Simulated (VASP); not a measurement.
Given:

```
CELL_PARAMETERS angstrom
      1.71748    -2.97476     0.00000
      1.71748     2.97476     0.00000
      0.00000     0.00000     5.56282
ATOMIC_POSITIONS crystal
  Tl 0.33333 0.66667 0.25000
  Tl 0.66667 0.33333 0.75000
```

Computed with PBEsol GGA, VASP's PBE PAW potentials (set 64) (plane waves; VASP). Settings: 520 eV cut-off, 12×12×7 Γ-centred mesh, first-order Methfessel-Paxton smearing of 0.10 eV, potentials Tl_d.

Problem. The ions and cell shape at fixed volume are relaxed. Predict the relaxed structure.

Solution. 
```
CELL_PARAMETERS angstrom
      1.74927    -3.02983     0.00000
      1.74927     3.02983     0.00000
      0.00000     0.00000     5.36246
ATOMIC_POSITIONS crystal
  Tl 0.33333 0.66667 0.25000
  Tl 0.66667 0.33333 0.75000
```
Space group P6_3/mmc (194), at a tolerance of 0.03 Å.

Problem. How much energy does the relaxation gain?

Solution. The energy (σ→0) changes by -5.6 meV/atom, in 5 ionic steps.

The compound is Tl in the hcp structure. This run relaxes it. Symmetry was kept, so distortions that lower it aren't found.
